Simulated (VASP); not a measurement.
Method: HSE06 screened hybrid, VASP's PBE PAW potentials (set 64) (plane waves; VASP).

The input files of a VASP run:

INCAR:
```
! general
SYSTEM    =  NiO
PREC      =  Accurate
ENCUT     =  500   ! plane-wave cut-off (eV)
LREAL     =  .FALSE.   ! projection in real space or not
LASPH     =  .TRUE.   ! aspherical one-centre terms
ISYM      =  3

! electronic loop
EDIFF     =  1E-6
NELM      =  60   ! most electronic steps
ALGO      =  Normal
LMAXMIX   =  4   ! l cut-off of mixed one-centre charges

! smearing
ISMEAR    =  0   ! Gaussian
SIGMA     =  0.05   ! width (eV)

! functional
GGA       =  PE   ! PBE
LHFCALC   =  .TRUE.
AEXX      =  0.25
HFSCREEN  =  0.2   ! 1/Angstrom
PRECFOCK  =  Fast

! spin
ISPIN     =  2

! ions
ISIF      =  2   ! forces and stress, cell fixed

! output
LWAVE     =  .FALSE.
LCHARG    =  .FALSE.
LORBIT    =  10
```

KPOINTS:
```
Automatic mesh
0
Gamma
8 8 8
0 0 0
```

File POSCAR:
```
NiO
1
    0.0000000000     2.1062931373     2.1062931373
    2.1062931373     0.0000000000     2.1062931373
    2.1062931373     2.1062931373     0.0000000000
Ni O
1 1
Direct
  0.0000000000   0.0000000000   0.0000000000
  0.5000000000   0.5000000000   0.5000000000
```

### KPOINTS_OPT
```
named points and PBE's band edges
8
Reciprocal
  0.000000   0.000000   0.000000 1 ! GAMMA
  0.500000   0.000000   0.500000 1 ! X
  0.500000   0.500000   0.500000 1 ! L
  0.500000   0.250000   0.750000 1 ! W
  0.375000   0.375000   0.750000 1 ! K
  0.625000   0.250000   0.625000 1 ! U
  0.464290   0.464290   0.464290 1 ! near an edge
  0.035710   0.000000   0.035710 1 ! near an edge
```

POTCAR, in this order: Ni O (PBE.64 set). Program: vasp_std. Read from the step before: WAVECAR. The INCAR's line for the spin-polarised start is left out here.

Output

### OSZICAR
```
       N       E                     dE             d eps       ncg     rms          rms(c)
DAV:   1    -0.162031012639E+02   -0.16203E+02   -0.16319E+00  1821   0.267E+01    0.334E+00
DAV:   2    -0.163194288163E+02   -0.11633E+00   -0.27169E-01  2085   0.144E+01    0.292E+00
DAV:   3    -0.163240185253E+02   -0.45897E-02   -0.52481E-02  1915   0.354E+00    0.185E+00
DAV:   4    -0.163241970883E+02   -0.17856E-03   -0.40761E-03  1631   0.136E+00    0.109E+00
DAV:   5    -0.163236818040E+02    0.51528E-03   -0.10637E-03  1668   0.676E-01    0.587E-01
DAV:   6    -0.163236040078E+02    0.77796E-04   -0.19935E-04  1623   0.507E-01    0.380E-01
DAV:   7    -0.163235405407E+02    0.63467E-04   -0.64769E-05  1845   0.169E-01    0.220E-01
DAV:   8    -0.163235320807E+02    0.84600E-05   -0.17801E-05  1746   0.934E-02    0.130E-01
DAV:   9    -0.163235258393E+02    0.62414E-05   -0.81242E-06  1696   0.651E-02    0.713E-02
DAV:  10    -0.163235251209E+02    0.71837E-06   -0.15608E-06  1256   0.350E-02
   1 F= -.16323525E+02 E0= -.16323525E+02  d E =-.150895E-15  mag=     1.9991
       N       E                     dE             ncg
```

### OUTCAR
```
------------------------ aborting loop because EDIFF is reached ----------------------------------------
  FORCE on cell =-STRESS in cart. coord.  units (eV):
  Direction    XX          YY          ZZ          XY          YZ          ZX
  --------------------------------------------------------------------------------------
  Total       -0.2885811     -0.2885811     -0.2885811      0.0000000     -0.0000000      0.0000000
  in kB      -24.7395613    -24.7395613    -24.7395613      0.0000000     -0.0000000      0.0000000
  external PRESSURE =     -24.7395613 kB  Pullay stress =       0.0000000 kB
  volume of cell :       18.69
      direct lattice vectors                 reciprocal lattice vectors
     0.000000000  2.106293137  2.106293137    -0.237383862  0.237383862  0.237383862
     2.106293137  0.000000000  2.106293137     0.237383862 -0.237383862  0.237383862
     2.106293137  2.106293137  0.000000000     0.237383862  0.237383862 -0.237383862
 POSITION                                       TOTAL-FORCE (eV/Angst)
 -----------------------------------------------------------------------------------
      0.00000      0.00000      0.00000        -0.000000      0.000000     -0.000000
      2.10629      2.10629      2.10629         0.000000     -0.000000      0.000000
 -----------------------------------------------------------------------------------
    total drift:                               -0.000001     -0.000002     -0.000002
  FREE ENERGIE OF THE ION-ELECTRON SYSTEM (eV)
  ---------------------------------------------------
  free  energy   TOTEN  =       -16.3235251209 eV

  energy  without entropy=      -16.3235251209  energy(sigma->0) =      -16.32352512

  exchange ACFDT corr.  =         0.00000000  see jH, gK, PRB 81, 115126

 total charge

# of ion       s       p       d       tot
------------------------------------------
    1        0.322   0.405   8.121   8.848
    2        1.551   3.501   0.000   5.052
--------------------------------------------------
tot          1.873   3.906   8.121  13.900

 magnetization (x)

# of ion       s       p       d       tot
------------------------------------------
    1        0.006   0.006   1.733   1.744
    2        0.026   0.201   0.000   0.227
--------------------------------------------------
tot          0.032   0.207   1.733   1.971
```
(Selected blocks of OUTCAR.)

The run has a spin-polarised start. Other spin orders were not tried in this run; NiO's ground state is antiferromagnetic, which this one-formula cell can't hold.

The structure comes from a computed database's NiO entry (Fm-3m); how it stands against other phases isn't given here. It was relaxed first with PBE, not with HSE06, so a pressure remains here.
